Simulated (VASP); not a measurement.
All values below come from PBE GGA, VASP's PBE PAW potentials (set 64) (plane waves; VASP).

The input files of a VASP run:

### INCAR
```
# general
SYSTEM   =  TiN
PREC     =  Accurate
ENCUT    =  620   # plane-wave cut-off (eV)
LREAL    =  F   # projection in real space or not
LASPH    =  T

# electronic loop
EDIFF    =  1E-6   # SCF stop (eV)
NELM     =  100
ALGO     =  Normal   # blocked Davidson
LMAXMIX  =  4   # l cut-off of mixed one-centre charges

# smearing
ISMEAR   =  1   # Methfessel-Paxton
SIGMA    =  0.1

# functional
GGA      =  PE   # PBE

# ions
IBRION   =  2
NSW      =  40
ISIF     =  3   # ions, shape and volume
EDIFFG   =  -0.02
PSTRESS  =  450   # kbar

# output
LWAVE    =  F
LCHARG   =  F
```

POSCAR:
```
TiN
1
    0.0000000000     2.0375491595     2.0375491595
    2.0375491595     0.0000000000     2.0375491595
    2.0375491595     2.0375491595    -0.0000000000
Ti N
1 1
Direct
  0.0000000000   1.0000000000   1.0000000000
  0.5000000000   0.5000000000   0.5000000000
```

**KPOINTS**
```
Automatic mesh
0
Gamma
15 15 15
0 0 0
```

POTCAR, in this order: Ti_sv N (PBE.64 set). Program: vasp_std.

Output of the run:

### OSZICAR
```
       N       E                     dE             d eps       ncg     rms          rms(c)
DAV:   1     0.154496587181E+03    0.15450E+03   -0.10003E+04  2888   0.196E+03
DAV:   2    -0.101818098615E+02   -0.16468E+03   -0.15745E+03  2980   0.452E+02
DAV:   3    -0.236853915470E+02   -0.13504E+02   -0.13096E+02  3640   0.126E+02
DAV:   4    -0.243478528819E+02   -0.66246E+00   -0.66177E+00  3928   0.267E+01
DAV:   5    -0.243672020719E+02   -0.19349E-01   -0.19346E-01  3800   0.387E+00    0.219E+01
DAV:   6    -0.194940403776E+02    0.48732E+01   -0.28205E+01  3468   0.756E+01    0.706E+00
DAV:   7    -0.193549931194E+02    0.13905E+00   -0.25958E+00  3172   0.228E+01    0.627E+00
DAV:   8    -0.193835945710E+02   -0.28601E-01   -0.55050E-01  3132   0.111E+01    0.316E+00
DAV:   9    -0.193546487113E+02    0.28946E-01   -0.84532E-02  3292   0.485E+00    0.119E+00
DAV:  10    -0.193510865173E+02    0.35622E-02   -0.26914E-02  3224   0.269E+00    0.163E-01
DAV:  11    -0.193509704709E+02    0.11605E-03   -0.12804E-03  3420   0.512E-01    0.106E-01
DAV:  12    -0.193509128083E+02    0.57663E-04   -0.32000E-04  3152   0.318E-01    0.127E-02
DAV:  13    -0.193509140817E+02   -0.12734E-05   -0.20592E-05  3488   0.691E-02    0.621E-03
DAV:  14    -0.193509141095E+02   -0.27827E-07   -0.80112E-07  1868   0.133E-02
   1 F= -.14599135E+02 E0= -.14599186E+02  d E =-.145991E+02
```

### OUTCAR
```
------------------------ aborting loop because EDIFF is reached ----------------------------------------
  FORCE on cell =-STRESS in cart. coord.  units (eV):
  Direction    XX          YY          ZZ          XY          YZ          ZX
  --------------------------------------------------------------------------------------
  Total        4.7472462      4.7472462      4.7472462      0.0000000     -0.0000000      0.0000000
  in kB      449.5707558    449.5707558    449.5707558      0.0000000     -0.0000000      0.0000000
  external PRESSURE =      -0.4292442 kB  Pullay stress =     450.0000000 kB
  volume of cell :       16.92
      direct lattice vectors                 reciprocal lattice vectors
     0.000000000  2.037549160  2.037549160    -0.245392852  0.245392852  0.245392852
     2.037549160  0.000000000  2.037549160     0.245392852 -0.245392852  0.245392852
     2.037549160  2.037549160  0.000000000     0.245392852  0.245392852 -0.245392852
 POSITION                                       TOTAL-FORCE (eV/Angst)
 -----------------------------------------------------------------------------------
      0.00000      0.00000      0.00000        -0.000000      0.000000     -0.000000
      2.03755      2.03755      2.03755         0.000000      0.000000      0.000000
 -----------------------------------------------------------------------------------
    total drift:                                0.000000     -0.000000     -0.000000
  FREE ENERGIE OF THE ION-ELECTRON SYSTEM (eV)
  ---------------------------------------------------
  free  energy   TOTEN  =       -19.3509141095 eV

  energy  without entropy=      -19.3510653291  energy(sigma->0) =      -19.35096452
  enthalpy is  TOTEN    =       -14.5991353266 eV   P V=        4.7517787829

 reached required accuracy - stopping structural energy minimisation
```
(Selected blocks of OUTCAR.)

The compound is TiN in the rock salt structure. It was relaxed first under an external pressure of 45 GPa. The electron count is odd and the run is not spin-polarised, which forces a metal.
